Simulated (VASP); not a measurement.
Calculation: PBEsol GGA, VASP's PBE PAW potentials (set 64) (plane waves; VASP).

VASP ran on this input.

File KPOINTS:
```
Automatic mesh
0
Gamma
8 8 4
0 0 0
```

**POSCAR**
```
ZrSe2
1.0
  3.7429300000   0.0000000000   0.0000000000
 -1.8714650000   3.2414730000   0.0000000000
  0.0000000000   0.0000000000   6.2853520000
Zr Se
1 2
Cartesian
  0.0000000000   0.0000000000   0.0000000000
  1.8714668715   1.0804899195   4.7509718698
 -0.0000018715   2.1609830805   1.5343801302
```

### INCAR
```
ALGO=Normal
EDIFF=1E-6
ENCUT=300
GGA=PS
ISIF=2
ISMEAR=-1
LASPH=T
LCHARG=F
LMAXMIX=4
LREAL=F
LWAVE=F
NELM=100
PREC=Accurate
SIGMA=0.05
SYSTEM=ZrSe2
```

POTCAR, in this order: Zr_sv Se (PBE.64 set). Program: vasp_std.

Q: What will the output report for the number of irreducible k-points (NKPTS), largest plane-wave count, number of space-group operations, FFT grid (NGX, NGY, NGZ)?

A: 
```yaml
number of irreducible k-points (NKPTS): 35
largest_plane_wave_count: 915
number_of_space_group_operations: 12
FFT grid (NGX, NGY, NGZ): 24 × 24 × 36
```

The structure comes from a computed database's ZrSe2 entry; how it stands against other phases isn't given here. The cell was not relaxed at this level. The run is one of a series of settings (GGA = PS against the base run), some of them coarse on purpose.
